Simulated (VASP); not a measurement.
All values below come from PBE GGA, VASP's PBE PAW potentials (set 64) (plane waves; VASP).

VASP input:

File KPOINTS:
```
Regular mesh
0
Gamma
  6 6 1
0 0 0
```

**POSCAR**
```
Ni3Al(111) slab
1
    5.0443603555     0.0000000000     0.0000000000
   -2.5221801777     4.3685443844     0.0000000000
    0.0000000000     0.0000000000    25.2837399764
Al Ni
5 15
Direct
  0.3333330000   0.6666670000   0.3364648944
  0.6666670000   0.3333330000   0.4177680870
  0.0000000000   0.0000000000   0.5000000000
  0.3333330000   0.6666670000   0.5822319130
  0.6666670000   0.3333330000   0.6635351056
  0.8340671735   0.1659328265   0.3383253472
  0.8340671735   0.6681353470   0.3383253472
  0.3318646530   0.1659328265   0.3383253472
  0.1668590324   0.8331409676   0.4182184503
  0.1668590324   0.3337170649   0.4182184503
  0.6662829351   0.8331409676   0.4182184503
  0.5000000000   0.5000000000   0.5000000000
  0.5000000000   0.0000000000   0.5000000000
  0.0000000000   0.5000000000   0.5000000000
  0.8331409676   0.1668590324   0.5817815497
  0.8331409676   0.6662829351   0.5817815497
  0.3337170649   0.1668590324   0.5817815497
  0.1659328265   0.8340671735   0.6616746528
  0.1659328265   0.3318646530   0.6616746528
  0.6681353470   0.8340671735   0.6616746528
```

INCAR:
```
SYSTEM = Ni3Al(111) slab
PREC = Normal
ENCUT = 400
EDIFF = 1E-6
NELM = 100
ALGO = Normal
LREAL = Auto
LASPH = .TRUE.
ISMEAR = 1
SIGMA = 0.1
GGA = PE
LMAXMIX = 4
ISPIN = 2
MAGMOM = 0.0 0.0 0.0 0.0 0.0 0.5 0.5 0.5 0.5 0.5 0.5 0.5 0.5 0.5 0.5 0.5 0.5 0.5 0.5 0.5
LORBIT = 11
LWAVE = .FALSE.
LCHARG = .FALSE.
NELMIN = 4
LDIPOL = .TRUE.
IDIPOL = 3
DIPOL = 0.5 0.5 0.5
LVHAR = .TRUE.
```

POTCAR, in this order: Al Ni (PBE.64 set). Program: vasp_std. Read from the step before: WAVECAR.

Output

File OUTCAR:
```
 ion  position               nearest neighbor table
   1  0.333  0.667  0.336-   7 2.52   7 2.52   8 2.52   6 2.52   8 2.52   6 2.52   9 2.53  11 2.53
                            10 2.53
   2  0.667  0.333  0.418-   6 2.48   8 2.48   7 2.48  10 2.52  10 2.52  11 2.52   9 2.52   9 2.52
                            11 2.52  14 2.54  13 2.54  12 2.54
   3  0.000  0.000  0.500-  13 2.52  13 2.52  14 2.52  14 2.52  12 2.52  12 2.52  17 2.53  11 2.53
                            10 2.53  16 2.53  15 2.53   9 2.53
   4  0.333  0.667  0.582-  18 2.48  20 2.48  19 2.48  16 2.52  16 2.52  17 2.52  15 2.52  15 2.52
                            17 2.52  14 2.54  13 2.54  12 2.54
   5  0.667  0.333  0.664-  19 2.52  19 2.52  20 2.52  18 2.52  20 2.52  18 2.52  15 2.53  17 2.53
                            16 2.53
   6  0.834  0.166  0.338-   2 2.48  10 2.49  11 2.49   8 2.51   7 2.51   1 2.52   1 2.52   8 2.53
                             7 2.53
   7  0.834  0.668  0.338-   2 2.48  11 2.49   9 2.49   6 2.51   8 2.51   1 2.52   1 2.52   6 2.53
                             8 2.53
   8  0.332  0.166  0.338-   2 2.48  10 2.49   9 2.49   6 2.51   7 2.51   1 2.52   1 2.52   6 2.53
                             7 2.53
   9  0.167  0.833  0.418-   7 2.49   8 2.49  11 2.52  10 2.52   2 2.52   2 2.52  11 2.53  10 2.53
                             1 2.53  13 2.53  14 2.53   3 2.53
  10  0.167  0.334  0.418-   8 2.49   6 2.49   9 2.52  11 2.52   2 2.52   2 2.52   9 2.53  11 2.53
                             1 2.53  12 2.53  14 2.53   3 2.53
  11  0.666  0.833  0.418-   7 2.49   6 2.49   9 2.52  10 2.52   2 2.52   2 2.52   9 2.53  10 2.53
                             1 2.53  12 2.53  13 2.53   3 2.53
  12  0.500  0.500  0.500-  14 2.52  14 2.52  13 2.52  13 2.52   3 2.52   3 2.52  16 2.53  10 2.53
                            17 2.53  11 2.53   4 2.54   2 2.54
  13  0.500  0.000  0.500-   3 2.52   3 2.52  12 2.52  12 2.52  14 2.52  14 2.52  15 2.53   9 2.53
                            17 2.53  11 2.53   4 2.54   2 2.54
  14  0.000  0.500  0.500-  12 2.52  12 2.52   3 2.52   3 2.52  13 2.52  13 2.52  15 2.53   9 2.53
                            16 2.53  10 2.53   4 2.54   2 2.54
  15  0.833  0.167  0.582-  19 2.49  20 2.49  17 2.52  16 2.52   4 2.52   4 2.52  17 2.53  16 2.53
                             5 2.53  13 2.53  14 2.53   3 2.53
  16  0.833  0.666  0.582-  20 2.49  18 2.49  15 2.52  17 2.52   4 2.52   4 2.52  15 2.53  17 2.53
                             5 2.53  12 2.53  14 2.53   3 2.53
  17  0.334  0.167  0.582-  19 2.49  18 2.49  15 2.52  16 2.52   4 2.52   4 2.52  15 2.53  16 2.53
                             5 2.53  12 2.53  13 2.53   3 2.53
  18  0.166  0.834  0.662-   4 2.48  16 2.49  17 2.49  20 2.51  19 2.51   5 2.52   5 2.52  20 2.53
                            19 2.53
  19  0.166  0.332  0.662-   4 2.48  17 2.49  15 2.49  18 2.51  20 2.51   5 2.52   5 2.52  18 2.53
                            20 2.53
  20  0.668  0.834  0.662-   4 2.48  16 2.49  15 2.49  18 2.51  19 2.51   5 2.52   5 2.52  18 2.53
...
```

File OSZICAR:
```
       N       E                     dE             d eps       ncg     rms          rms(c)
DAV:   1    -0.104357892190E+03   -0.10436E+03   -0.50494E-06  2213   0.350E-02    0.189E-02
DAV:   2    -0.104357996817E+03   -0.10463E-03   -0.24249E-04  3626   0.273E-01    0.140E-01
DAV:   3    -0.104357875071E+03    0.12175E-03   -0.17907E-04  3542   0.243E-01    0.115E-02
DAV:   4    -0.104357888695E+03   -0.13624E-04   -0.50743E-06  2955   0.275E-02    0.319E-03
DAV:   5    -0.104357889984E+03   -0.12893E-05   -0.91505E-07  1744   0.708E-03    0.107E-03
DAV:   6    -0.104357890113E+03   -0.12865E-06   -0.26590E-07  1694   0.242E-03
   1 F= -.10435789E+03 E0= -.10435786E+03  d E =-.960592E-04  mag=     3.2627
```

File OUTCAR:
```
------------------------ aborting loop because EDIFF is reached ----------------------------------------
  FORCE on cell =-STRESS in cart. coord.  units (eV):
  Direction    XX          YY          ZZ          XY          YZ          ZX
  --------------------------------------------------------------------------------------
  Total       -5.7169126     -5.7169131     -2.5724141     -0.0000000      0.0000000     -0.0000000
  in kB      -16.4394759    -16.4394771     -7.3971987     -0.0000000      0.0000000     -0.0000000
  external PRESSURE =     -13.4253839 kB  Pullay stress =       0.0000000 kB
  volume of cell :      557.17
      direct lattice vectors                 reciprocal lattice vectors
     5.044360356  0.000000000  0.000000000     0.198241190  0.114454600  0.000000000
    -2.522180178  4.368544384  0.000000000     0.000000000  0.228909200  0.000000000
     0.000000000  0.000000000 25.283739976     0.000000000  0.000000000  0.039551111
 POSITION                                       TOTAL-FORCE (eV/Angst)
 -----------------------------------------------------------------------------------
     -0.00000      2.91236      8.50709         0.000000     -0.000000     -0.061587
      2.52218      1.45618     10.56274        -0.000000     -0.000000      0.158803
      0.00000      0.00000     12.64187         0.000000     -0.000000      0.000000
     -0.00000      2.91236     14.72100         0.000000     -0.000000     -0.158803
      2.52218      1.45618     16.77665        -0.000000     -0.000000      0.061587
      3.78882      0.72488      8.55413        -0.017149      0.009901      0.054465
      2.52218      2.91878      8.55413        -0.000000     -0.019802      0.054465
      1.25553      0.72488      8.55413         0.017149      0.009901      0.054465
     -1.25963      3.63961     10.57413         0.035702     -0.020613      0.082396
      0.00000      1.45786     10.57413         0.000000      0.041225      0.082396
      1.25964      3.63961     10.57413        -0.035702     -0.020613      0.082396
      1.26109      2.18427     12.64187        -0.000000     -0.000000      0.000000
      2.52218      0.00000     12.64187         0.000000     -0.000000      0.000000
     -1.26109      2.18427     12.64187        -0.000000     -0.000000      0.000000
      3.78181      0.72893     14.70961        -0.035702      0.020613     -0.082396
      2.52218      2.91069     14.70961        -0.000000     -0.041225     -0.082396
      1.26254      0.72893     14.70961         0.035702      0.020613     -0.082396
     -1.26664      3.64366     16.72961         0.017149     -0.009901     -0.054465
      0.00000      1.44977     16.72961         0.000000      0.019802     -0.054465
      1.26665      3.64366     16.72961        -0.017149     -0.009901     -0.054465
 -----------------------------------------------------------------------------------
    total drift:                                0.000000      0.000000      0.000000
  FREE ENERGIE OF THE ION-ELECTRON SYSTEM (eV)
  ---------------------------------------------------
  free  energy   TOTEN  =      -104.3578901130 eV

  energy  without entropy=     -104.3577940538  energy(sigma->0) =     -104.35785809

 total charge

# of ion       s       p       d       tot
------------------------------------------
    1        0.435   0.359   0.000   0.794
    2        0.404   0.392   0.000   0.797
    3        0.406   0.392   0.000   0.798
    4        0.404   0.392   0.000   0.797
    5        0.435   0.359   0.000   0.794
    6        0.479   0.396   8.378   9.253
    7        0.479   0.396   8.378   9.253
    8        0.479   0.396   8.378   9.253
    9        0.489   0.509   8.380   9.378
   10        0.489   0.509   8.380   9.378
   11        0.489   0.509   8.380   9.378
   12        0.487   0.507   8.369   9.364
   13        0.487   0.507   8.369   9.364
   14        0.487   0.507   8.369   9.364
   15        0.489   0.509   8.380   9.378
   16        0.489   0.509   8.380   9.378
   17        0.489   0.509   8.380   9.378
   18        0.479   0.396   8.378   9.253
   19        0.479   0.396   8.378   9.253
   20        0.479   0.396   8.378   9.253
--------------------------------------------------
tot          9.356   8.846 125.654 143.855

 magnetization (x)

# of ion       s       p       d       tot
------------------------------------------
    1       -0.002  -0.009   0.000  -0.011
    2       -0.001  -0.008   0.000  -0.008
    3       -0.002  -0.008   0.000  -0.011
    4       -0.001  -0.008   0.000  -0.008
    5       -0.002  -0.009   0.000  -0.011
    6       -0.001  -0.006   0.208   0.201
    7       -0.001  -0.006   0.208   0.201
    8       -0.001  -0.006   0.208   0.201
    9       -0.004  -0.012   0.274   0.258
   10       -0.004  -0.012   0.274   0.258
   11       -0.004  -0.012   0.274   0.258
   12       -0.003  -0.011   0.272   0.258
   13       -0.003  -0.011   0.272   0.258
   14       -0.003  -0.011   0.272   0.258
   15       -0.004  -0.012   0.274   0.258
   16       -0.004  -0.012   0.274   0.258
   17       -0.004  -0.012   0.274   0.258
   18       -0.001  -0.006   0.208   0.201
   19       -0.001  -0.006   0.208   0.201
   20       -0.001  -0.006   0.208   0.201
--------------------------------------------------
tot         -0.046  -0.179   3.706   3.480
```
(Selected blocks of OUTCAR.)

The run did not end as a converged relaxation.

The cell is a thin slab with vacuum, built from Ni3Al (L1_2): (111) face.
